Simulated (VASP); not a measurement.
VASP runs on PdIn (CsCl type) share one base input (PBE GGA, plane waves, VASP's PBE PAW potentials (set 64)) and change the settings named in each case.

**POSCAR**
```
PdIn
3.279430
  1.0000000000   0.0000000000   0.0000000000
  0.0000000000   1.0021647055   0.0000000000
  0.0000000000   0.0000000000   0.9707406470
In Pd
1 1
direct
  0.5000000000   0.5000000000   0.5000000000
  0.0262660000   0.0000000000   0.0000000000
```

### KPOINTS
```
K-points
0
gamma
10 10 10
```

### INCAR
```
LMAXMIX = 4
ALGO = Normal   # blocked Davidson
ISIF = 2
ENCUT = 400   # plane-wave cut-off (eV)
GGA = PE   # PBE
SIGMA = 0.1
PREC = Accurate
EDIFF = 1E-6
LREAL = .FALSE.   # projection in real space or not
LWAVE = .FALSE.
LASPH = .TRUE.
SYSTEM = PdIn
LCHARG = .FALSE.
ISMEAR = 1   # Methfessel-Paxton
NELM = 100   # most electronic steps
```

POTCAR, in this order: In_d Pd (PBE.64 set). Program: vasp_std.

```csv
change,E(σ→0) (eV/atom),pressure (GPa),largest force (eV/Å),−TS (eV),irreducible k-points
base run,-4.3454,7.05,0.415,-0.0004,216
KPOINTS 3×3×3 Monkhorst-Pack mesh,-4.2601,6.07,0.428,-0.0063,8
KPOINTS 5×5×5 Monkhorst-Pack mesh,-4.3393,7.66,0.413,-0.0011,27
KPOINTS 9×9×9 Monkhorst-Pack mesh,-4.3391,6.87,0.416,0.0002,125
KPOINTS 12×12×12 Monkhorst-Pack mesh,-4.3460,6.66,0.416,0.0006,216
```
 Unless said otherwise, spin-orbit coupling is left out, though it shifts the bands of the heavy elements here.

Left out are runs that ran out of time, are held back, or changed the cell or the kind of run, fixed moments of cells without a moment, rows past the twelfth, gaps on odd meshes, pressures of charged cells and columns that move by less than the noise.

The compound is PdIn in the CsCl type structure. The cell was not relaxed at this level, it is distorted from the ideal structure. The electron count is odd and the run is not spin-polarised, which forces a metal.
